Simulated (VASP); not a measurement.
# Nickel with LDA: from relaxation to properties, part 4 of 5

How well does LDA reproduce what experiment finds for Nickel? The cell is relaxed first, and properties follow on it. Left out of this account: 1 further run (phonons: it ended without a result to show). The start is a cell from a database of measured crystal structures.

VASP 6.6.1, plane waves and PAW; the level of theory is named at each step.

Still holding for the runs below: The magnetic order is the only one that the search above brought to convergence with its moments; longer or canted patterns were not tried.

So far, moment of the cell, from the last line of the log (μB): step 2 (magnetic order: ferromagnetic) 0.571; step 6 (relaxing cell and atoms (LDA)) 0.571. The relaxed cell has a = 3.419 Å (conventional setting).

### Step 9. Bands along the symmetry lines (LDA)

Level of this step: LDA, spin-polarised from a ferromagnetic start (one magnetic atom a cell); plane waves and PAW (Ni) (VASP).

Levels along the symmetry lines show where the bands peak and cross; KPOINTS_OPT computes them in the converged potential.

INCAR reads:

```
SYSTEM = Ni
PREC = Accurate
ENCUT = 400
EDIFF = 1E-06
NELM = 100
ISMEAR = 1
SIGMA = 0.2
LREAL = .FALSE.
ALGO = Normal
GGA = CA
NBANDS = 17
ISPIN = 2
MAGMOM = 0.571
LASPH = .TRUE.
LMAXMIX = 4
LORBIT = 11
LWAVE = .FALSE.
LCHARG = .FALSE.
KPAR = 4
```

POSCAR reads:

```
Ni
1.0
    0.0000000000      1.7094510755      1.7094510755
    1.7094510755      0.0000000000      1.7094510755
    1.7094510755      1.7094510755      0.0000000000
Ni
1
Direct
    0.0000000000      0.0000000000      0.0000000000
```

KPOINTS reads:

```
Automatic mesh
0
Gamma
11 11 11
0 0 0
```

KPOINTS_OPT reads:

```
Line mode
16
Line-mode
Reciprocal
  0.00000000   0.00000000   0.00000000 GAMMA
  0.50000000   0.00000000   0.50000000 X

  0.50000000   0.00000000   0.50000000 X
  0.50000000   0.25000000   0.75000000 W

  0.50000000   0.25000000   0.75000000 W
  0.37500000   0.37500000   0.75000000 K

  0.37500000   0.37500000   0.75000000 K
  0.00000000   0.00000000   0.00000000 GAMMA

  0.00000000   0.00000000   0.00000000 GAMMA
  0.50000000   0.50000000   0.50000000 L

  0.50000000   0.50000000   0.50000000 L
  0.62500000   0.25000000   0.62500000 U

  0.62500000   0.25000000   0.62500000 U
  0.50000000   0.25000000   0.75000000 W

  0.50000000   0.25000000   0.75000000 W
  0.50000000   0.50000000   0.50000000 L

  0.50000000   0.50000000   0.50000000 L
  0.37500000   0.37500000   0.75000000 K

  0.62500000   0.25000000   0.62500000 U
  0.50000000   0.00000000   0.50000000 X
```

PAW data sets: Ni (LDA family, release 64).

Run with:

```bash
$ mpirun -np 4 vasp_std
```

What it wrote:

```text
[... set-up lines as in an earlier step ...]
 entering main loop
       N       E                     dE             d eps       ncg     rms          rms(c)
DAV:   1     0.287142394878E+02    0.28714E+02   -0.32464E+03  4208   0.643E+02
DAV:   2    -0.641001161306E+01   -0.35124E+02   -0.32712E+02  4238   0.134E+02
DAV:   3    -0.769119837587E+01   -0.12812E+01   -0.12408E+01  4799   0.256E+01
DAV:   4    -0.769569402652E+01   -0.44957E-02   -0.44949E-02  4750   0.143E+00
DAV:   5    -0.769570902081E+01   -0.14994E-04   -0.14993E-04  4857   0.814E-02    0.110E+01
DAV:   6    -0.689547573850E+01    0.80023E+00   -0.12664E+01  5319   0.358E+01    0.558E+00
DAV:   7    -0.661103725965E+01    0.28444E+00   -0.20196E+00  4858   0.132E+01    0.219E+00
DAV:   8    -0.658786627751E+01    0.23171E-01   -0.31028E-02  5384   0.110E+00    0.917E-01
DAV:   9    -0.658549164260E+01    0.23746E-02   -0.12639E-03  5947   0.185E-01    0.261E-01
DAV:  10    -0.658480235571E+01    0.68929E-03   -0.59550E-04  5888   0.111E-01    0.546E-02
DAV:  11    -0.658481370009E+01   -0.11344E-04   -0.71221E-06  4450   0.181E-02    0.231E-02
DAV:  12    -0.658481151954E+01    0.21805E-05   -0.79834E-06  4560   0.134E-02    0.546E-03
DAV:  13    -0.658481175359E+01   -0.23405E-06   -0.23221E-07  2477   0.246E-03
   1 F= -.65848118E+01 E0= -.65849068E+01  d E =0.285093E-03  mag=     0.5709
 Start KPOINTS_OPT (optional k-point list driver)
k-point batch [1-56\160]
       N       E                     dE             ncg
DAV:   1     0.660534992670E+04   -0.18813E+05     4209
DAV:   2     0.451584627915E+04   -0.20895E+04     4254
DAV:   3     0.444402806999E+04   -0.71818E+02     4772
DAV:   4     0.444377677658E+04   -0.25129E+00     4682
DAV:   5     0.444377592577E+04   -0.85080E-03     4758
DAV:   6     0.444377592080E+04   -0.49775E-05     4195
DAV:   7     0.444377592067E+04   -0.13046E-06     3818
[...]
k-point batch [113-160\160]
       N       E                     dE             ncg
DAV:   1     0.101035567541E+05   -0.19001E+05     3520
DAV:   2     0.826104584891E+04   -0.18425E+04     3591
DAV:   3     0.819644435298E+04   -0.64601E+02     4011
DAV:   4     0.819623030806E+04   -0.21404E+00     3957
DAV:   5     0.819622960193E+04   -0.70612E-03     3919
DAV:   6     0.819622959825E+04   -0.36890E-05     3413
DAV:   7     0.819622959812E+04   -0.12431E-06     3182
```

Elapsed: 4.8 s, on 4 MPI ranks of Intel Xeon 6975P-C (Granite Rapids), shared host; peak memory 0.49 GiB; 16 s of CPU time.

OUTCAR, selected parts (step 9):

```text
   k-points           NKPTS =     56   k-points in BZ     NKDIM =     56   number of bands    NBANDS=     17

   NELECT =      10.0000    total number of electrons

 E-fermi :  10.2894

 k-point     5 :       0.3636    0.0000    0.0000
  band No.  band energies     occupation
    ...
      2       7.8320      1.00000
      3       7.8320      1.00000
      4       8.0720      1.00000
      5       9.5414      1.00000
      6       9.5414      1.00000
      7      20.2684      0.00000
      8      33.8934      0.00000
      9      36.6061      0.00000
     10      36.6061      0.00000
     11      40.5171      0.00000
    ...

  Total       -0.0001506     -0.0001506     -0.0001506      0.0000000      0.0000000      0.0000000
  in kB       -0.0241504     -0.0241504     -0.0241504      0.0000000      0.0000000      0.0000000
  external PRESSURE =      -0.0241504 kB  Pullay stress =       0.0000000 kB

 POSITION                                       TOTAL-FORCE (eV/Angst)
 -----------------------------------------------------------------------------------
      0.00000      0.00000      0.00000         0.000000     -0.000000      0.000000
 -----------------------------------------------------------------------------------
    total drift:                                0.000000      0.000000     -0.000000

  FREE ENERGIE OF THE ION-ELECTRON SYSTEM (eV)
  ---------------------------------------------------
  free  energy   TOTEN  =        -6.5848117536 eV

  energy  without entropy=       -6.5850968464  energy(sigma->0) =       -6.58490678

[... 19 parts as in an earlier step ...]

[... 4 further parts left out ...]
```

Numbers from this step:

```yaml
bands: 17
pressure: -0.002415 GPa
```

Spin up. Electronic bands along the path, in eV, zero at the Fermi level; # counts the bands kept:

```csv
point,#2,#3,#4,#5,#6,#7
Γ,-2.56,-2.56,-2.56,-1.26,-1.26,24.51
0.53 of the way,-3.73,-1.92,-1.48,-1.48,-0.81,19.82
X,-4.59,-0.44,-0.29,-0.29,2.52,10.08
0.53 of the way,-4.23,-1.83,-0.87,-0.29,4.85,10.28
W,-3.30,-3.30,-1.34,-0.29,8.28,8.28
0.47 of the way,-3.84,-2.66,-1.22,-0.40,6.79,8.27
K,-4.05,-2.21,-1.08,-0.58,6.15,7.82
0.47 of the way,-3.29,-2.57,-1.78,-1.72,-0.05,15.18
Γ,-2.56,-2.56,-2.56,-1.26,-1.26,24.51
0.47 of the way,-2.93,-2.31,-2.31,-1.22,-1.22,16.23
L,-2.57,-2.57,-0.47,-0.47,-0.40,6.37
0.47 of the way,-3.14,-2.39,-2.10,-0.54,2.75,6.58
U,-4.05,-2.21,-1.08,-0.58,6.15,7.82
0.47 of the way,-3.89,-2.57,-1.19,-0.43,6.64,8.18
W,-3.30,-3.30,-1.34,-0.29,8.28,8.28
0.47 of the way,-3.49,-2.75,-1.78,-0.57,3.98,6.81
L,-2.57,-2.57,-0.47,-0.47,-0.40,6.37
0.47 of the way,-3.14,-2.39,-2.10,-0.54,2.75,6.58
K,-4.05,-2.21,-1.08,-0.58,6.15,7.82
jump to U,-4.05,-2.21,-1.08,-0.58,6.15,7.82
0.53 of the way,-4.45,-1.02,-0.61,-0.35,3.63,10.14
X,-4.59,-0.44,-0.29,-0.29,2.52,10.08
```

The electronic bands as a text plot (rows in eV, shown from -8.0 to 6.4 only):

```
    6.1 |               **                    **        *    *
    5.5 |           *                               *
    4.9 |                 *                                 * *
    4.3 |          *                         *
    3.7 |                                                      *
    3.1 |         *                                  *     *
    2.5 |        *                          *                   *
    1.9 |                  *                          *   *
    1.3 |       *           *              *           *
    0.7 |                                                *
    0.1 |                    *            *
   -0.5 |    *************    *         *************************
   -1.1 |**** *    **********  *********      ******         ***
   -1.7 | *****           ******        *  * *      ** * **** *
   -2.3 |***        *   **   **************** ***    ******* *
   -2.9 | **         ***  * * ***  ****    ***   * ** ** ** *
   -3.5 |   **       **   ****               *   *****     **
   -4.1 |     **   *********                 *********      ***
   -4.7 |       *****       *               *         *   **  ***
   -5.3 |      ****                     ****           ***      *
   -5.9 |     *              *         *
   -6.5 |    *
   -7.1 |                     *       *
   -7.7 |   *                  *     *
         Γ       X    W  K        Γ      L     U  W     L   K|U X
```

Spin down. The electronic bands at the labelled points (eV, zero at the Fermi level; # counts the bands kept):

```csv
point,#1,#2,#3,#4,#5,#6,#7
Γ,-9.54,-1.97,-1.97,-1.97,-0.72,-0.72,24.49
0.53 of the way,-6.15,-3.20,-1.49,-0.86,-0.86,-0.26,19.94
X,-4.80,-4.10,0.13,0.38,0.38,2.57,10.35
0.53 of the way,-4.31,-3.74,-1.32,-0.32,0.39,5.06,10.53
W,-3.78,-2.82,-2.82,-0.82,0.39,8.49,8.49
0.47 of the way,-3.86,-3.37,-2.17,-0.69,0.27,7.01,8.49
K,-3.98,-3.61,-1.72,-0.54,0.08,6.38,8.04
0.47 of the way,-5.71,-2.78,-2.06,-1.27,-1.10,0.52,15.39
Γ,-9.54,-1.97,-1.97,-1.97,-0.72,-0.72,24.49
0.47 of the way,-7.43,-2.41,-1.74,-1.74,-0.65,-0.65,16.39
L,-4.90,-2.05,-2.05,-0.37,0.16,0.16,6.74
0.47 of the way,-4.21,-2.73,-1.94,-1.56,0.09,3.04,6.91
U,-3.98,-3.61,-1.72,-0.54,0.08,6.38,8.04
0.47 of the way,-3.88,-3.43,-2.08,-0.66,0.24,6.86,8.39
W,-3.78,-2.82,-2.82,-0.82,0.39,8.49,8.49
0.47 of the way,-3.79,-3.11,-2.28,-1.25,0.07,4.25,7.11
L,-4.90,-2.05,-2.05,-0.37,0.16,0.16,6.74
0.47 of the way,-4.21,-2.73,-1.94,-1.56,0.09,3.04,6.91
K,-3.98,-3.61,-1.72,-0.54,0.08,6.38,8.04
jump to U,-3.98,-3.61,-1.72,-0.54,0.08,6.38,8.04
0.53 of the way,-4.60,-3.97,-0.47,-0.05,0.32,3.80,10.40
X,-4.80,-4.10,0.13,0.38,0.38,2.57,10.35
```

The electronic bands as a text plot (rows in eV, shown from -8.0 to 6.7 only):

```
    6.4 |               **                    ***       *    *
    5.8 |           *                               *
    5.2 |                 *                                 * *
    4.6 |                                    *
    4.0 |          *                                           *
    3.4 |         *                                  *     *
    2.7 |        *         *                *                   *
    2.1 |                                             *   *
    1.5 |       *           *              *           *
    0.9 |                                                *
    0.3 |       *********    *          *************************
   -0.3 |  *****  ***   ****  **      ** **    *        *    ***
   -0.9 |*** *     * *** *************       ** *****    *  *
   -1.6 | *****     *   *   *****   *** *  **  *     ***  ** **
   -2.2 |***         * * **  * **************** **   * ******
   -2.8 |   *         *    ****             *     *****    *
   -3.4 |    **     ** ****                  ***** **       **
   -4.0 |      **********  *                *******  *     ******
   -4.6 |      *****        *            ***          *****    **
   -5.2 |                               *
   -5.9 |    **              *         *
   -6.5 |
   -7.1 |                     *       *
   -7.7 |   *                  *     *
         Γ       X    W  K        Γ      L     U  W     L   K|U X
```

There is no gap at this level.

Spin up: of the bands kept, 1 crosses the Fermi level on this path. Spin down: of the bands kept, 4 cross the Fermi level on this path.

### Step 10. Total and projected DOS (LDA)

Here the states are counted by energy and projected on the atoms. The mesh is finer than in the run before.

Changes to INCAR since step 9:

```diff
@@ -5,3 +5,3 @@
 NELM = 100
-ISMEAR = 1
+ISMEAR = -5
 SIGMA = 0.2
@@ -19 +19,2 @@
 KPAR = 4
+NEDOS = 2001
```

POSCAR is that of step 9.

KPOINTS reads:

```
Automatic mesh
0
Gamma
16 16 16
0 0 0
```

Run with:

```bash
$ mpirun -np 4 vasp_std
```

What it wrote:

```text
[... set-up lines as in an earlier step ...]
 entering main loop
       N       E                     dE             d eps       ncg     rms          rms(c)
DAV:   1     0.282865688502E+02    0.28287E+02   -0.32425E+03 10912   0.638E+02
DAV:   2    -0.645919098802E+01   -0.34746E+02   -0.32274E+02 10896   0.133E+02
DAV:   3    -0.768850265101E+01   -0.12293E+01   -0.12207E+01 12087   0.254E+01
DAV:   4    -0.769285216651E+01   -0.43495E-02   -0.43469E-02 12322   0.142E+00
DAV:   5    -0.769286674034E+01   -0.14574E-04   -0.14568E-04 12559   0.808E-02    0.111E+01
DAV:   6    -0.689125697183E+01    0.80161E+00   -0.12780E+01 13693   0.359E+01    0.559E+00
DAV:   7    -0.660543228313E+01    0.28582E+00   -0.19848E+00 12534   0.131E+01    0.217E+00
DAV:   8    -0.658376239852E+01    0.21670E-01   -0.26158E-02 13751   0.966E-01    0.911E-01
DAV:   9    -0.658128808718E+01    0.24743E-02   -0.13727E-03 15442   0.183E-01    0.263E-01
DAV:  10    -0.658062706913E+01    0.66102E-03   -0.32724E-04 15593   0.805E-02    0.436E-02
DAV:  11    -0.658056966417E+01    0.57405E-04   -0.33838E-05 14128   0.369E-02    0.231E-02
DAV:  12    -0.658056329183E+01    0.63723E-05   -0.17601E-06  8847   0.871E-03    0.902E-03
DAV:  13    -0.658056395049E+01   -0.65866E-06   -0.11520E-06  6619   0.675E-03
   1 F= -.65805640E+01 E0= -.65805640E+01  d E =0.000000E+00  mag=     0.5571
 -----------------------------------------------------------------------------
|                                                                             |
|           W    W    AA    RRRRR   N    N  II  N    N   GGGG   !!!           |
|           W    W   A  A   R    R  NN   N  II  NN   N  G    G  !!!           |
|           W    W  A    A  R    R  N N  N  II  N N  N  G       !!!           |
|           W WW W  AAAAAA  RRRRR   N  N N  II  N  N N  G  GGG   !            |
|           WW  WW  A    A  R   R   N   NN  II  N   NN  G    G                |
|           W    W  A    A  R    R  N    N  II  N    N   GGGG   !!!           |
|                                                                             |
|     Tetrahedron method does not include variations of the Fermi             |
|     occupations, so forces and stress will be inaccurate. We suggest        |
|     using a different smearing scheme ISMEAR = 1 or 2 for metals in         |
|     relaxations.                                                            |
|                                                                             |
 -----------------------------------------------------------------------------
```

Run time: 5.6 s. Hardware: 4 MPI ranks; peak memory 0.5 GiB; 19 s of CPU time.

From OUTCAR (step 10):

```text
   k-points           NKPTS =    145   k-points in BZ     NKDIM =    145   number of bands    NBANDS=     17

   NELECT =      10.0000    total number of electrons

 E-fermi :  10.3075

 spin component 1
 k-point     1 :       0.0000    0.0000    0.0000
  band No.  band energies     occupation
    ...
      2       7.7440      1.00000
      3       7.7440      1.00000
      4       7.7440      1.00000
      5       9.0534      1.00000
      6       9.0534      1.00000
      7      34.7929      0.00000
      8      39.2339      0.00000
      9      39.2339      0.00000
     10      39.2339      0.00000
     11      42.5231      0.00000
    ...

 k-point     2 :       0.0625    0.0000    0.0000
  band No.  band energies     occupation
    ...
      2       7.6977      1.00000
      3       7.7829      1.00000
      4       7.7829      1.00000
      5       9.0363      1.00000
      6       9.0363      1.00000
      7      34.3672      0.00000
      8      37.3605      0.00000
      9      38.9094      0.00000
     10      38.9094      0.00000
     11      43.0127      0.00000
    ...

  Total        0.0028879      0.0028879      0.0028879      0.0000000     -0.0000000     -0.0000000
  in kB        0.4631120      0.4631120      0.4631120      0.0000000     -0.0000000     -0.0000000
  external PRESSURE =       0.4631120 kB  Pullay stress =       0.0000000 kB

  FREE ENERGIE OF THE ION-ELECTRON SYSTEM (eV)
  ---------------------------------------------------
  free  energy   TOTEN  =        -6.5805639505 eV

  energy  without entropy=       -6.5805639505  energy(sigma->0) =       -6.58056395

 magnetization (x)
# of ion       s       p       d       tot
------------------------------------------
    1       -0.005  -0.019   0.582   0.557

[... 7 parts as in an earlier step ...]

[... 15 further parts left out ...]
```

With tetrahedra the forces and stress of a metal are not exact derivatives of the energy.

This step gave:

```
irreducible k-points                              : 145
free energy (TOTEN)                               : -6.581 eV
Fermi energy                                      : 10.31 eV
pressure                                          : 0.04631 GPa
moment of the cell, from the last line of the log : 0.5571 μB
DOS at the Fermi level                            : 1.804 states/eV/cell
```

The density of states has structure finer than the step of the table below, so its rows give means over 1 eV, whole bins alone (the curve runs from -12.0 to 7.96 eV). Peaks (eV: height): total down -3.6: 0.925, -1.8: 1.54, -0.9: 1.25, 0.1: 2.21; total up -4.1: 0.966, -2.3: 1.62, -0.5: 2.35; Ni d up -4.1: 0.809, -2.3: 1.52, -0.5: 2.31; Ni d down -3.6: 0.768, -1.8: 1.43, -0.9: 1.18, 0.1: 2.17; Ni p up -4.0: 0.0669, -3.7: 0.0689, -2.6: 0.102, -2.1: 0.0658.

States under -12.0 eV and over 8.0 eV are left out. Table of density of states by energy, zero at the Fermi level; means over each step; 7 of 8 lines; values in states/eV/cell:

```csv
energy (eV),total down,total up,Ni d up,Ni d down,Ni p up,Ni p down,Ni s up
-11,0,0,0,0,0,0,0
-10,7.8e-5,2.9e-4,0,0,0,0,2.3e-4
-9,0.0211,0.0224,3.4e-5,1.0e-5,0.00119,0.00108,0.0167
-8,0.0422,0.0435,0.00107,8.6e-4,0.00497,0.00477,0.0292
-7,0.0633,0.0668,0.00537,0.00410,0.0109,0.0104,0.0383
-6,0.0989,0.116,0.0269,0.0172,0.0205,0.0189,0.0499
-5,0.284,0.430,0.271,0.146,0.0384,0.0343,0.0756
-4,0.657,0.807,0.677,0.509,0.0534,0.0492,0.0235
-3,0.783,1.03,0.891,0.668,0.0749,0.0629,0.0101
-2,1.19,1.11,1.02,1.05,0.0460,0.0759,0.00817
-1,1.02,1.31,1.26,0.955,0.0190,0.0305,0.00584
0,1.11,0.413,0.372,1.07,0.0210,0.0156,0.0106
1,0.168,0.143,0.0859,0.123,0.0336,0.0258,0.0128
2,0.143,0.130,0.0622,0.0818,0.0425,0.0381,0.0125
3,0.130,0.120,0.0473,0.0601,0.0490,0.0469,0.0103
4,0.111,0.102,0.0370,0.0450,0.0458,0.0456,0.00768
5,0.0860,0.0786,0.0266,0.0320,0.0378,0.0390,0.00488
6,0.0628,0.0543,0.0179,0.0219,0.0263,0.0303,0.00378
7,0.0928,0.124,0.0482,0.0379,0.0252,0.0186,0.0399
```

The finer mesh and the other smearing move the Fermi level by +0.02 eV from the 11×11×11 run, a small shift, which tests the Fermi level alone. Of the states within 0.3 eV of the Fermi level, the largest shares in the PAW spheres are Ni d 95 %. The rest lies in smaller channels or between the spheres.

(Continued in part 5 of 5.)

[Lines on the potential files, build, host, timing and source positions are cut from VASP's logs without a mark.]

[Logs are printed without paths, hosts, clocks, repeated set-up lines and the standing remarks that a program may print on its own settings, such as how far it seeks lower states.]

[Hosts, paths, dates, database ids (printed as entryN), source tags and the programs' standing remarks are cut or masked in the printed files.]

[A measured line is paired with the nearest computed mode of its activity, which favours agreement.]

[In band tables of VASP the shares of atoms and orbitals are scaled to a sum of 1 inside the atoms' spheres.]
